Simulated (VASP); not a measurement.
The cell holds one CsBr (CsCl type) (110) slab, with vacuum along c, ions free to move until forces fall under 0.03 eV/Å, no reconstruction beyond this cell, dipole correction on. Ionisation potential and electron affinity count from the cell's own band edges, surface states included.

```
CELL_PARAMETERS angstrom
      4.38979     0.00000     0.00000
      0.00000     6.20810     0.00000
      0.00000     0.00000    30.86919
ATOMIC_POSITIONS crystal
  Cs 0.00000 0.50000 0.29983
  Cs 0.00000 0.00000 0.39893
  Cs 0.00000 0.50000 0.50000
  Cs 0.00000 0.00000 0.60107
  Cs 0.00000 0.50000 0.70017
  Br 0.50000 0.00000 0.29898
  Br 0.50000 0.50000 0.39869
  Br 0.50000 0.00000 0.50000
  Br 0.50000 0.50000 0.60131
  Br 0.50000 0.00000 0.70102
```

Level of theory: PBE GGA, VASP's PBE PAW potentials (set 64) (plane waves; VASP). Settings: 400 eV cut-off, 5×4×1 Γ-centred mesh, Gaussian smearing of 0.050 eV, potentials Cs_sv Br.

Slab and bulk use different k-meshes, so the surface energy is good to a few per cent at best. Unless said otherwise, spin-orbit coupling is left out, though it shifts the bands of the heavy elements here.

Predict its surface energy, ionisation potential, electron affinity, band gap (on the k-mesh).

| Quantity | Value |
|---|---|
| surface energy | 0.13 J/m² |
| ionisation potential | 5.15 eV |
| electron affinity | 1.38 eV |
| band gap (on the k-mesh) | 3.78 eV |

The cell is a thin slab with vacuum, built from CsBr (CsCl type): (110) face.
